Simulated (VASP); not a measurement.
Computed with LDA (Ceperley-Alder, Perdew-Zunger) with spin-orbit coupling, VASP's LDA PAW potentials (set 64) (plane waves; VASP).

VASP input:

**KPOINTS**
```
Automatic
0
G
9 9 9
```

INCAR:
```
LMAXMIX=4   # l cut-off of mixed one-centre charges
MAGMOM=6*0
LWAVE=F
LASPH=T
GGA_COMPAT=F
EDIFF=1E-6   # SCF stop (eV)
ISMEAR=0
ALGO=Normal
ENCUT=400
LREAL=F   # projection in real space or not
PREC=Accurate
LSORBIT=T
LCHARG=F
SIGMA=0.05   # width (eV)
NELM=100   # most electronic steps
SYSTEM=Sb
```

File KPOINTS_OPT:
```
k-points along high-symmetry lines
7
Line-mode
Reciprocal
  0.000000   0.000000   0.000000 ! GAMMA
 -0.500000  -0.500000  -0.500000 ! T

 -0.500000  -0.500000  -0.500000 ! T
 -0.239794  -0.760206  -0.500000 ! H_2

  0.239793  -0.500000  -0.239793 ! H_0
 -0.000000  -0.500000  -0.000000 ! L

 -0.000000  -0.500000  -0.000000 ! L
  0.000000   0.000000   0.000000 ! GAMMA

  0.000000   0.000000   0.000000 ! GAMMA
  0.369897  -0.369897   0.000000 ! S_0

 -0.000000  -0.630103  -0.369897 ! S_2
  0.000000  -0.500000  -0.500000 ! F

  0.000000  -0.500000  -0.500000 ! F
  0.000000   0.000000   0.000000 ! GAMMA
```

POSCAR:
```
Sb
1
    3.8651762534    -2.1504290574    -0.0277448413
    3.8651762534     2.1504290574    -0.0277448413
    2.6941434062     0.0000000000     3.5080325267
Sb
2
Direct
  0.2360395215   0.2360395215   0.2360395215
  0.7639604785   0.7639604785   0.7639604785
```

POTCAR, in this order: Sb (LDA.64 set). Program: vasp_ncl.

The run wrote:

**OSZICAR**
```
       N       E                     dE             d eps       ncg     rms          rms(c)
DAV:   1     0.381068978933E+02    0.38107E+02   -0.28762E+03  3060   0.712E+02
DAV:   2    -0.711445677571E+01   -0.45221E+02   -0.43702E+02  4054   0.138E+02
DAV:   3    -0.976444209764E+01   -0.26500E+01   -0.25808E+01  3798   0.370E+01
DAV:   4    -0.979643119893E+01   -0.31989E-01   -0.31869E-01  3560   0.454E+00
DAV:   5    -0.979686220270E+01   -0.43100E-03   -0.43098E-03  3478   0.605E-01    0.376E+00
DAV:   6    -0.978155939325E+01    0.15303E-01   -0.33995E-03  3432   0.393E-01    0.225E+00
DAV:   7    -0.977451911574E+01    0.70403E-02   -0.24269E-03  3334   0.328E-01    0.132E+00
DAV:   8    -0.977293842913E+01    0.15807E-02   -0.13524E-03  3314   0.248E-01    0.400E-02
DAV:   9    -0.977294321844E+01   -0.47893E-05   -0.50955E-05  3190   0.549E-02    0.990E-03
DAV:  10    -0.977294435779E+01   -0.11394E-05   -0.30051E-06  3692   0.132E-02    0.363E-03
DAV:  11    -0.977294413468E+01    0.22312E-06   -0.54358E-07  1636   0.513E-03
   1 F= -.97729441E+01 E0= -.97726319E+01  d E =-.624518E-03  mag=    -0.0000     0.0000     0.0000
       N       E                     dE             ncg
```

### OUTCAR
```
------------------------ aborting loop because EDIFF is reached ----------------------------------------
  FORCE on cell =-STRESS in cart. coord.  units (eV):
  Direction    XX          YY          ZZ          XY          YZ          ZX
  --------------------------------------------------------------------------------------
  Total        0.0060741      0.0279472      0.0255479      0.0000000      0.0000000     -0.0072443
  in kB        0.1659648      0.7636118      0.6980559      0.0000000      0.0000000     -0.1979379
  external PRESSURE =       0.5425442 kB  Pullay stress =       0.0000000 kB
  volume of cell :       58.64
      direct lattice vectors                 reciprocal lattice vectors
     3.865176253 -2.150429057 -0.027744841     0.128650983 -0.232511739 -0.098803017
     3.865176253  2.150429057 -0.027744841     0.128650983  0.232511739 -0.098803017
     2.694143406  0.000000000  3.508032527     0.002034987  0.000000000  0.283497215
 POSITION                                       TOTAL-FORCE (eV/Angst)
 -----------------------------------------------------------------------------------
      2.46059      0.00000      0.81494         0.011799      0.000000      0.003908
      7.96390      0.00000      2.63761        -0.011799      0.000000     -0.003908
 -----------------------------------------------------------------------------------
    total drift:                               -0.000000      0.000000     -0.000000
  FREE ENERGIE OF THE ION-ELECTRON SYSTEM (eV)
  ---------------------------------------------------
  free  energy   TOTEN  =        -9.7729441347 eV

  energy  without entropy=       -9.7723196171  energy(sigma->0) =       -9.77263188

 Ion:    1  E_soc:     -0.1429885

 Ion:    2  E_soc:     -0.1429885
```
(Selected blocks of OUTCAR.)

### OUTCAR
```
 val. band max:        7.4064613721   @ k =   0.4444  -0.0000   0.0000

 cond. band min:       7.4468112253   @ k =   0.3333   0.1111   0.1111


 Fermi energy:         7.4249893687

 k-point     1 :       0.0000    0.0000    0.0000
  band No.  band energies     occupation
      1      -5.3984      1.00000
      2      -5.3984      1.00000
      3       2.7889      1.00000
      4       2.7889      1.00000
      5       5.0556      1.00000
      6       5.0556      1.00000
      7       5.7879      1.00000
      8       5.7879      1.00000
      9       5.8889      1.00000
     10       5.8889      1.00000
     11       9.5298      0.00000
     12       9.5298      0.00000
     13      10.2854      0.00000
     14      10.2854      0.00000
     15      10.5645      0.00000
     16      10.5645      0.00000
     17      12.3820      0.00000
     18      12.3920      0.00000

 k-point     2 :       0.1111   -0.0000    0.0000
  band No.  band energies     occupation
      1      -5.2597      1.00000
      2      -5.2597      1.00000
      3       2.1280      1.00000
      4       2.1280      1.00000
      5       5.1705      1.00000
      6       5.1705      1.00000
      7       5.8087      1.00000
      8       5.8087      1.00000
      9       6.0894      1.00000
     10       6.0894      1.00000
     11       9.2921      0.00000
     12       9.2921      0.00000
     13       9.9909      0.00000
     14       9.9909      0.00000
     15      10.1593      0.00000
     16      10.1593      0.00000
     17      12.0141      0.00000
     18      12.0141      0.00000

 k-point     3 :       0.2222   -0.0000    0.0000
  band No.  band energies     occupation
      1      -4.8461      1.00000
      2      -4.8461      1.00000
      3       0.7995      1.00000
      4       0.7995      1.00000
      5       5.2846      1.00000
      6       5.2846      1.00000
      7       5.7921      1.00000
      8       5.7921      1.00000
      9       6.4831      1.00000
...
```

The crystal is Sb in the a7 structure. It was relaxed first. It has no band gap in this calculation: the "val. band max" and "cond. band min" lines only give the mesh levels just below and above the Fermi energy.
